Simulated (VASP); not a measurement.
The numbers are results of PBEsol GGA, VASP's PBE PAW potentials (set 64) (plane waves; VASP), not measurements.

Gaps are without spin-orbit coupling.

Order these relaxed crystals by band gap, smallest first: KI, Fm-3m (225); Si, P6_3/mmc (194); AgCl, Fm-3m (225); BaZrO3, Pm-3m (221).

Si, P6_3/mmc (194) (0.29 eV), AgCl, Fm-3m (225) (0.72 eV), BaZrO3, Pm-3m (221) (3.11 eV), KI, Fm-3m (225) (3.86 eV)
